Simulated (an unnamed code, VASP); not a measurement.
Two plane-wave programs on NbSeS

```xyz
3
Lattice="3.3229 0.0000 0.0000 -1.6614 2.9364 0.0000 0.0000 0.0000 32.0000" Properties=species:S:1:pos:R:3 pbc="T T T"
Nb    0.0000    0.0019   16.0715
S     0.0000    1.9442   17.5933
Se    1.6614    0.9904   14.3352
```

Change from the starting cell: strain along x -0.020, atoms relaxed.

Alike in both runs: functional PBE; dispersion D3(BJ); k mesh 15 × 15 × 1; occupations gaussian, width 0.1 eV; no spin polarisation.

The unnamed code relaxed the structure, and its values are those at the end. VASP's run is a single point on that final structure, the one shown.

```csv
,VASP,unnamed code
version,VASP 6.6.1,unnamed code
potentials or method,"VASP PAW PBE potentials, release 64 (Nb_sv, S, Se)","scalar-relativistic, plane waves, PAW"
plane-wave cutoff (eV),520,420
valence electrons in the cell,25,35
```

|  | VASP | unnamed code | unnamed code less VASP |
| --- | --- | --- | --- |
| gap on the k mesh at the Fermi level (eV) | none | none | - |
| rms of the force components (eV/Å) | 0.014 | 0.002 | -0.0114 |
| work function, face that differs most (eV) | 5.27 | 5.29 | +0.024 |

A gap of «none» marks a metal or a gap that the smearing closes. With one functional, cell and mesh, what is left measures potentials, basis and numerics. The two sets of potentials don't hold the same shells in valence. The unnamed code warned: «stress_scf_threshold_loose».
